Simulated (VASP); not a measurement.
Wanted: the native input for a VASP 6.6.1 run.

- Task: single point
- Functional: PBE
- Potentials or basis: VASP PAW PBE potentials, release 64 (Ra_sv, Zr_sv, O)
- Cutoff: 520 eV
- k mesh: 4 × 4 × 4
- Occupations: gaussian, width 0.05 eV
- Spin: no spin polarisation
- Dipole correction: no
- Further INCAR settings: ALGO = Normal; EDIFF = 1e-06; NBANDS = 28

The structure of RaZrO3 lies in POSCAR:

```
RaZrO3
1.0
    4.2656504861      0.0000000000      0.0000000000
    0.0000000000      4.2656504861      0.0000000000
    0.0000000000      0.0000000000      4.2656504861
Ra Zr O
1 1 3
Direct
    0.0000000000      0.0000000000      0.0000000000
    0.5000000000      0.5000000000      0.5000000000
    0.0000000000      0.5000000000      0.5000000000
    0.5000000000      0.5000000000      0.0000000000
    0.5000000000      0.0000000000      0.5000000000
```

The cell comes from a database or a generator and needn't be the stable form of this composition.

One way to write it, as run:

INCAR

```
SYSTEM = RaZrO3
PREC = Accurate
ENCUT = 520
EDIFF = 1E-6
ISMEAR = 0
SIGMA = 0.05
LREAL = .FALSE.
LASPH = .TRUE.
NELM = 80
ALGO = Normal
ISIF = 2
LWAVE = .FALSE.
LCHARG = .FALSE.
GGA = PE
NBANDS = 28
```

KPOINTS

```
regular mesh
0
G
  4 4 4
  0 0 0
```

Potentials or basis: VASP PAW PBE potentials, release 64 (Ra_sv, Zr_sv, O).

Launch:

```sh
$ cat potpaw_PBE.64/Ra_sv/POTCAR potpaw_PBE.64/Zr_sv/POTCAR potpaw_PBE.64/O/POTCAR > POTCAR
$ mpirun -np 1 vasp_std > vasp.out
```

Results of the run:

```
Pressure               : 0.2 GPa
Band gap on the k mesh : 3.16 eV, indirect (least direct gap 3.30 eV)
```

Caveat: spin-orbit coupling is left out, which moves the levels of the heavy elements.

It took 12 s on 1 thread of AMD EPYC 9R45 96-Core Processor (Zen 5), with other jobs on the host, peak memory 0.16 GiB.
